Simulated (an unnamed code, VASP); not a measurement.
# Cross-check of TaAl29 (S5(310) boundary in fcc Al with Ta (substitutional)) between VASP and the unnamed code

Wanted: the spread between two codes on one cell, functional and k mesh. Of the first pair: The structure shown is the start of the unnamed-code relaxation below; VASP solves that cell, so the two are compared at the walk's first step.

Program: the unnamed code. Level of theory: plane waves, with VASP 6.6.1 beside it; PBE. Results are calculated unless marked as measured.

## (1) Starting point

The cell holds 30 atoms: 29 Al and 1 Ta. Its edges and angles: a = 6.400 Å, b = 4.048 Å, c = 30.201 Å, α = 90.0°, β = 90.0°, γ = 90.0°. It derives from Al. As first built, before any earlier steps moved the atoms or strained the cell (in the runner's words): plane [3, 1, 0]; removed 2; opened 0. Vacuum lies along c.

## (2) the unnamed code: relaxation, PBE

The unnamed code runs on its PAW soft_1 files.

The two programs are compared at the cell with which this relaxation starts, whose forces are those of its first step.

input.yaml

```yaml
crystal:
  lattice:
    - [6.40040255, 0.0, 0.0]
    - [0.0, 4.04797, 0.0]
    - [0.0, 0.0, 30.20120765]
  atoms:
    - { symbol: Al, position: [0.9, 0.5, 0.1655562936] }
    - { symbol: Al, position: [0.6, 0.0, 0.186748832] }
    - { symbol: Al, position: [0.3, 0.5, 0.2079413705] }
    - { symbol: Al, position: [0.0, 0.0, 0.229133909] }
    - { symbol: Al, position: [0.7, 0.5, 0.2503264475] }
    - { symbol: Al, position: [0.4, 0.0, 0.2715189859] }
    - { symbol: Al, position: [0.1, 0.5, 0.2927115244] }
    - { symbol: Al, position: [0.8, 0.0, 0.3139040629] }
    - { symbol: Al, position: [0.5, 0.5, 0.3350966013] }
    - { symbol: Al, position: [0.2, 0.0, 0.3562891398] }
    - { symbol: Al, position: [0.9, 0.5, 0.3774816783] }
    - { symbol: Al, position: [0.6, 0.0, 0.3986742168] }
    - { symbol: Al, position: [0.3, 0.5, 0.4198667552] }
    - { symbol: Ta, position: [0.0, 0.0, 0.4410592937] }
    - { symbol: Al, position: [0.6, 0.0, 0.4834443706] }
    - { symbol: Al, position: [0.9, 0.5, 0.5046369091] }
    - { symbol: Al, position: [0.2, 0.0, 0.5258294476] }
    - { symbol: Al, position: [0.5, 0.5, 0.5470219861] }
    - { symbol: Al, position: [0.8, 0.0, 0.5682145245] }
    - { symbol: Al, position: [0.1, 0.5, 0.589407063] }
    - { symbol: Al, position: [0.4, 0.0, 0.6105996015] }
    - { symbol: Al, position: [0.7, 0.5, 0.6317921399] }
    - { symbol: Al, position: [0.0, 0.0, 0.6529846784] }
    - { symbol: Al, position: [0.3, 0.5, 0.6741772169] }
    - { symbol: Al, position: [0.6, 0.0, 0.6953697554] }
    - { symbol: Al, position: [0.9, 0.5, 0.7165622938] }
    - { symbol: Al, position: [0.2, 0.0, 0.7377548323] }
    - { symbol: Al, position: [0.5, 0.5, 0.7589473708] }
    - { symbol: Al, position: [0.8, 0.0, 0.7801399092] }
    - { symbol: Al, position: [0.1, 0.5, 0.8013324477] }
kpoints:
  mp_grid: { grid: [4, 6, 1] }
hamiltonian:
  xc: pbe
  pseudopotentials: { kind: paw, paw: { folder: soft_1 } }
scf:
  occupations: { method: fermi_dirac, width: 0.1 }
relax:
  f_tol: 0.03
  max_steps: 80
  constraints: [{ sites: [0, 1, 2, 3, 4] }]
```

The run is started by

```
dft run input.yaml --threads 4 --pin off --max-ram 15360MiB --backend cpu --events-out ev --progress --plain --runs-dir out
```

Numbers of over 12 decimals in the logs are rounded to 6 here.

What it wrote:

```text
Engine: dft, aarch64-unknown-linux-gnu
Pseudopotentials: kind: paw
Pseudopotential: Al, paw, valence charge 3, recommended cutoff 420 eV (normal), soft_1/Al.paw
Pseudopotential: Ta, paw, valence charge 13, recommended cutoff 420 eV (normal), soft_1/Ta.paw
Functional definition: PBE
  parameter kappa = 0.804
  parameter beta = 0.066725
  exchange = pbe_x(kappa = kappa, mu = beta*pi^2/3)
  correlation = pbe_c(beta = beta)
Crystal: 30 atoms, lattice volume = 782.472 Å³
Basis set: ecut = 420 eV, 15321 PW (Γ), exchange–correlation on 90×60×432 points (8 copies of the dense FFT grid, shifted against one another)
Bands: 80, of which v1, the nominal top of the filled ones, is band 50 counted from 1 (49 counted from 0)
Symmetry: 2 space group operations
Space group: Pm (ITA 6), of the structure as read, at distance tolerance 9.2e-5 Å
k-points: 12 of 24 (time reversal used)
Non-local potential: Al, projectors of the file, l = 0: 2, l = 1: 2, l = 2: 1
Non-local potential: Ta, projectors of the file, l = 0: 3, l = 1: 2, l = 2: 2, l = 3: 1
PAW form: soft (Blöchl's): semilocal exchange-correlation on the pseudo side does not see the compensation charge
PAW one-centre angular grid: Al, 110 points (default); XC on 64 Gauss nodes
PAW one-centre angular grid: Ta, 590 points (default); XC on 64 Gauss nodes
Initial density: superposition of atomic densities (neutral atoms: chi_scale 0, normalization atom)
Initial wavefunctions: pseudopotential atomic-orbital guess
Functional: x = pbe(κ = 0.804, μ = 0.219515), c = pbe(β = 0.066725)
SCF iter   1: F=—  HF=-25520.475740 eV  |F-HF|=—  |Δ(HF+E_count)|=         —  Δρ=2.21e-2  dr2=5.12e1  ethr=3.10e-3  ⟨swp⟩=9.2  Hψ=5611  notcnv=0  defer=25
preconditioner: auto → LDOS  [metal: Δε(μ)=0.035 eV  Ē_g=6.268 eV  σ=0.100 eV  W_gap=0.09  n_scr=94 (ndim 8)  ℏωp=12.7 eV  f_vac=0.242  D(μ)=11.78/eV (n_scr^D=50)  β→1.0]
SCF iter   2: F=—  HF=-25517.311462 eV  |F-HF|=—  |Δ(HF+E_count)|=    3.16e0  Δρ=9.14e-3  dr2=5.78e0  ethr=3.10e-3  ⟨swp⟩=6.0  Hψ=2936  notcnv=0  defer=49
SCF iter   3: F=—  HF=-25516.967663 eV  |F-HF|=—  |Δ(HF+E_count)|=   3.44e-1  Δρ=2.04e-3  dr2=2.24e-1  ethr=3.10e-3  ⟨swp⟩=4.2  Hψ=1733  notcnv=0  defer=51
SCF iter   4: F=—  HF=-25516.954574 eV  |F-HF|=—  |Δ(HF+E_count)|=   1.31e-2  Δρ=4.82e-4  dr2=1.09e-2  ethr=2.24e-4  ⟨swp⟩=2.4  Hψ=1403  notcnv=0  defer=49
SCF iter   5: F=—  HF=-25516.954274 eV  |F-HF|=—  |Δ(HF+E_count)|=   3.00e-4  Δρ=1.50e-4  dr2=3.97e-4  ethr=1.09e-5  ⟨swp⟩=2.0  Hψ=1412  notcnv=0  defer=49
SCF iter   6: F=—  HF=-25516.954308 eV  |F-HF|=—  |Δ(HF+E_count)|=   3.32e-5  Δρ=3.27e-5  dr2=3.89e-5  ethr=3.97e-7  ⟨swp⟩=2.2  Hψ=1558  notcnv=0  defer=49
SCF iter   7: F=-25516.954309 eV  HF=-25516.954312 eV  |F-HF|=2.48e-6  |Δ(HF+E_count)|=   4.26e-6  Δρ=1.55e-5  dr2=5.79e-6  ethr=2.25e-8  ⟨swp⟩=4.8  Hψ=3009  notcnv=0
SCF 1 converged in 7 iterations: F = -25516.954309 eV  dr2 = 5.79e-6
  greatest PAW one-centre occupation: 0.999 electrons in one spin orbital (limit 2), on the Ta atom at site 13 (counted from 0), in its partial waves of l = 0
relax step   1: F+E_penalty+E_count = -25516.95430939 eV  Δ(F+E_penalty+E_count) = +0.000e0 eV  max|allowed force component| = 5.855e-1 eV/Å  Δτ_max = 0.0000 Å  (7 SCF iters, dr2 threshold 2.25e-5 eV, accepted)
[...]
relax step   2: F+E_penalty+E_count = -25517.22580469 eV  Δ(F+E_penalty+E_count) = -2.715e-1 eV  max|allowed force component| = 3.598e-1 eV/Å  Δτ_max = 0.1937 Å  (5 SCF iters, dr2 threshold 2.14e-5 eV, accepted)
[...]
relax step   4: F+E_penalty+E_count = -25517.35354791 eV  Δ(F+E_penalty+E_count) = -3.746e-2 eV  max|allowed force component| = 7.401e-2 eV/Å  Δτ_max = 0.2000 Å  (5 SCF iters, dr2 threshold 1.39e-5 eV, accepted)
[...]
relax step   5: F+E_penalty+E_count = -25517.35421890 eV  Δ(F+E_penalty+E_count) = -6.710e-4 eV  max|allowed force component| = 2.876e-1 eV/Å  Δτ_max = 0.1352 Å  (7 SCF iters, accepted)
[...]
relax step   6: F+E_penalty+E_count = -25517.36077988 eV  Δ(F+E_penalty+E_count) = -6.561e-3 eV  max|allowed force component| = 2.717e-2 eV/Å  Δτ_max = 0.0379 Å  (4 SCF iters, dr2 threshold 1.07e-5 eV, accepted)
[...]
relax step   7: F+E_penalty+E_count = -25517.36078492 eV  Δ(F+E_penalty+E_count) = -5.041e-6 eV  max|allowed force component| = 2.711e-2 eV/Å  Δτ_max = 0.0000 Å  (4 SCF iters, accepted)
SCF converged after 4 iterations
Free energy (F): -25517.360785 eV
Harris-Foulkes:  -25517.360785 eV  (|F-HF|=5.28e-8)
Internal energy: -25516.940555 eV  (E = F + TS)
E sigma→0 (E₀):  -25517.150670 eV
Entropy (-TS):   -0.420230 eV (-14.008 meV/atom)
Fermi energy:    3.752278 eV
--- Per-component energies (eV) ---
  E_band       = -336.830967
  E_kinetic    = 1020.997700
  E_local      = -25247.938344  (includes V_loc(G=0)·N_el)
  E_nonlocal   = 280.954931
  E_hartree    = 12436.545944
  E_xc         = -1399.581305
  E_vxc        = -1059.931863  (∫ρ·V_xc dr)
  E_paw        = -21916.760434  (= ΣΔE_a)
  E_vpaw       = -203.984857  (= ΣTr[D̂ρ^β])
  E_aug_tail   = 0.000043  (compensation charges beyond the density's cutoff)
  E_ewald      = 9308.840910
  E_smearing   = -0.420230  (= −TS)
  E_closure    = -0.000000  (closes the sum)
  Σ components = -25517.360785   (vs F -25517.360785, Δ=0.00e0)
--- Forces (eV/Å), atoms counted from 1 ---
  atom   1  Al    -0.10653451     0.00000000     0.23637794
  atom   2  Al     0.16804599     0.00000000    -0.07876100
  atom   3  Al    -0.17854982     0.00000000    -0.10473790
  atom   4  Al     0.05827112     0.00000000    -0.05219834
  atom   5  Al     0.04007003     0.00000000     0.01072658
  atom   6  Al     0.00056082     0.00000000    -0.01070662
  atom   7  Al     0.00567545     0.00000000    -0.02514288
  atom   8  Al    -0.00509936     0.00000000     0.00148385
  atom   9  Al     0.00073843     0.00000000    -0.01109800
  atom  10  Al    -0.01421014     0.00000000     0.00220304
  atom  11  Al     0.01210013     0.00000000     0.00346527
  atom  12  Al    -0.00261475     0.00000000     0.01266020
  atom  13  Al     0.00400903     0.00000000    -0.00553022
  atom  14  Ta     0.00068528     0.00000000     0.01624380
  atom  15  Al     0.00853279     0.00000000     0.00868186
  atom  16  Al    -0.01636595     0.00000000     0.00329037
  atom  17  Al     0.02136804     0.00000000     0.02710698
  atom  18  Al    -0.00576807     0.00000000    -0.00980290
  atom  19  Al    -0.00217683     0.00000000    -0.00589405
  atom  20  Al     0.00200436     0.00000000    -0.01882601
  atom  21  Al     0.00101144     0.00000000    -0.00630811
  atom  22  Al    -0.00224163     0.00000000     0.00053653
  atom  23  Al     0.00403125     0.00000000     0.00787468
  atom  24  Al     0.00491606     0.00000000     0.00725255
  atom  25  Al    -0.00177182     0.00000000     0.00784658
  atom  26  Al    -0.00004714     0.00000000    -0.00186943
  atom  27  Al     0.00095103     0.00000000    -0.00403462
  atom  28  Al     0.00661164     0.00000000    -0.00510808
  atom  29  Al    -0.00349066     0.00000000    -0.00433276
  atom  30  Al    -0.00071609     0.00000000    -0.00137791
  max |Σ_I F_I| component: 2.14e-5 eV/Å
--- Relaxed structure (7 steps of the walk, 7 accepted, 0 SCFs on fresh bases) ---
  F+E_penalty+E_count = -25517.36078492 eV   max|allowed force component| = 2.711e-2 eV/Å
  atoms:
    - { symbol: Al, position: [0.9, 0.5, 0.165556] }
    - { symbol: Al, position: [0.6, 0.0, 0.186748832] }
    - { symbol: Al, position: [0.3, 0.5, 0.207941] }
    - { symbol: Al, position: [0.0, 0.0, 0.229134] }
    - { symbol: Al, position: [0.7, 0.5, 0.250326] }
    - { symbol: Al, position: [0.401957, 0.0, 0.272599] }
    - { symbol: Al, position: [0.110535, 0.5, 0.295084] }
    - { symbol: Al, position: [0.813251, 0.0, 0.312197] }
    - { symbol: Al, position: [0.517678, 0.5, 0.336380] }
    - { symbol: Al, position: [0.224228, 0.0, 0.361485] }
    - { symbol: Al, position: [0.918989, 0.5, 0.379061] }
    - { symbol: Al, position: [0.620134, 0.0, 0.395649] }
    - { symbol: Al, position: [0.310961, 0.5, 0.443149] }
    - { symbol: Ta, position: [0.000244706, 0.0, 0.440134] }
    - { symbol: Al, position: [0.617299, 0.0, 0.483452] }
    - { symbol: Al, position: [0.917822, 0.5, 0.500763] }
    - { symbol: Al, position: [0.218357, 0.0, 0.518575] }
    - { symbol: Al, position: [0.513211, 0.5, 0.542501] }
    - { symbol: Al, position: [0.813805, 0.0, 0.566876] }
    - { symbol: Al, position: [0.111181, 0.5, 0.584505] }
    - { symbol: Al, position: [0.406304, 0.0, 0.606409] }
    - { symbol: Al, position: [0.706040, 0.5, 0.629570] }
    - { symbol: Al, position: [0.00960625, 0.0, 0.649729] }
    - { symbol: Al, position: [0.304501, 0.5, 0.670950] }
    - { symbol: Al, position: [0.600740, 0.0, 0.693956] }
    - { symbol: Al, position: [0.901300, 0.5, 0.712335] }
    - { symbol: Al, position: [0.205002, 0.0, 0.734790] }
    - { symbol: Al, position: [0.497666, 0.5, 0.760355] }
    - { symbol: Al, position: [0.803758, 0.0, 0.777627] }
    - { symbol: Al, position: [0.090574, 0.5, 0.793693] }
```

The job ended after 1.7 min (4 threads of Arm Neoverse V1, shared host; peak memory 1.7 GiB).

(Part 1 of 3 ends here.)

[Lines on the potential files, build, host, timing and source positions are cut from VASP's logs without a mark.]

[Logs are printed without paths, hosts, clocks, repeated set-up lines and the standing remarks that a program may print on its own settings, such as how far it seeks lower states.]

[Hosts, paths, dates, database ids (printed as entryN), source tags and the programs' standing remarks are cut or masked in the printed files.]

[VASP runs that did not converge can be left out without a line of their own.]
